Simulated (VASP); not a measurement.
All values below come from revPBE GGA, VASP's PBE PAW potentials (set 64) (plane waves; VASP).

Input for VASP

**KPOINTS**
```
k-points along high-symmetry lines
15
Line-mode
Reciprocal
  0.000000   0.000000   0.000000 ! GAMMA
  0.500000   0.000000   0.500000 ! X

  0.500000   0.000000   0.500000 ! X
  0.625000   0.250000   0.625000 ! U

  0.375000   0.375000   0.750000 ! K
  0.000000   0.000000   0.000000 ! GAMMA

  0.000000   0.000000   0.000000 ! GAMMA
  0.500000   0.500000   0.500000 ! L

  0.500000   0.500000   0.500000 ! L
  0.500000   0.250000   0.750000 ! W

  0.500000   0.250000   0.750000 ! W
  0.500000   0.000000   0.500000 ! X
```

POSCAR:
```
VN
1
    0.0000000000     2.0700000000     2.0700000000
    2.0700000000     0.0000000000     2.0700000000
    2.0700000000     2.0700000000     0.0000000000
V N
1 1
Direct
  0.0000000000   0.0000000000   0.0000000000
  0.5000000000   0.5000000000   0.5000000000
```

### INCAR
```
SIGMA = 0.05
NELM = 100   ! most electronic steps
LCHARG = .FALSE.
ICHARG = 11   ! fixed density
GGA = RE   ! revPBE
LORBIT = 11
EDIFF = 1E-7   ! SCF stop (eV)
ISMEAR = 0
ENCUT = 520
ALGO = Normal   ! blocked Davidson
SYSTEM = VN
LWAVE = .FALSE.
PREC = Accurate
LREAL = .FALSE.
LASPH = .TRUE.   ! aspherical one-centre terms
LMAXMIX = 4   ! l cut-off of mixed one-centre charges
```

POTCAR, in this order: V_sv N (PBE.64 set). Program: vasp_std. Read from the step before: CHGCAR.

The run wrote:

### OSZICAR
```
       N       E                     dE             d eps       ncg     rms          rms(c)
DAV:   1     0.141595948927E+03    0.14160E+03   -0.10406E+04  2340   0.159E+03
DAV:   2    -0.109750968630E+02   -0.15257E+03   -0.14721E+03  2560   0.414E+02
DAV:   3    -0.165262454312E+02   -0.55511E+01   -0.54549E+01  2469   0.810E+01
DAV:   4    -0.165976654798E+02   -0.71420E-01   -0.71202E-01  2505   0.879E+00
DAV:   5    -0.165988243549E+02   -0.11589E-02   -0.11586E-02  2482   0.923E-01
DAV:   6    -0.165988417728E+02   -0.17418E-04   -0.17417E-04  2559   0.107E-01
DAV:   7    -0.165988422171E+02   -0.44425E-06   -0.44530E-06  2408   0.150E-02
DAV:   8    -0.165988422277E+02   -0.10630E-07   -0.10629E-07  1553   0.224E-03
   1 F= -.16598842E+02 E0= -.16597144E+02  d E =-.339562E-02
```

### OUTCAR
```
 val. band max:       11.3528115941   @ k =   0.2500   0.2500   0.2500

 cond. band min:      11.3791294794   @ k =   0.1071   0.0000   0.1071



 k-point     1 :       0.0000    0.0000    0.0000
  band No.  band energies     occupation
      1     -53.6943      2.00000
      2     -27.2829      2.00000
      3     -27.2829      2.00000
      4     -27.2829      2.00000
      5      -6.0708      2.00000
      6       9.6463      2.00000
      7       9.6463      2.00000
      8       9.6463      2.00000
      9      10.3477      2.00000
     10      10.3477      2.00000
     11      10.3477      2.00000
     12      11.3918      0.56542
     13      11.3918      0.56541

 k-point     2 :       0.0357    0.0000    0.0357
  band No.  band energies     occupation
      1     -53.6932      2.00000
      2     -27.2884      2.00000
      3     -27.2847      2.00000
      4     -27.2847      2.00000
      5      -6.0367      2.00000
      6       9.2426      2.00000
      7       9.4683      2.00000
      8       9.4683      2.00000
      9      10.3133      2.00000
     10      10.5565      2.00000
     11      10.5565      2.00000
     12      11.4030      0.37320
     13      11.7586      0.00000

 k-point     3 :       0.0714    0.0000    0.0714
  band No.  band energies     occupation
      1     -53.6899      2.00000
      2     -27.3050      2.00000
      3     -27.2903      2.00000
      4     -27.2903      2.00000
      5      -5.9370      2.00000
      6       8.4717      2.00000
      7       9.1647      2.00000
      8       9.1647      2.00000
      9      10.2130      2.00000
     10      10.9496      2.00000
     11      10.9496      2.00000
     12      11.4360      0.06815
     13      12.4172      0.00000

 k-point     4 :       0.1071    0.0000    0.1071
  band No.  band energies     occupation
      1     -53.6845      2.00000
      2     -27.3314      2.00000
      3     -27.2995      2.00000
      4     -27.2995      2.00000
...
```

The density is held fixed in this step, so its total energy and stress have no physical meaning.

The compound is VN in the rock salt structure, which distorts at low temperature. The cell was not relaxed at this level. The run is not spin-polarised, so no magnetic state was tried. VASP warned that the highest band is occupied, so more bands are needed.
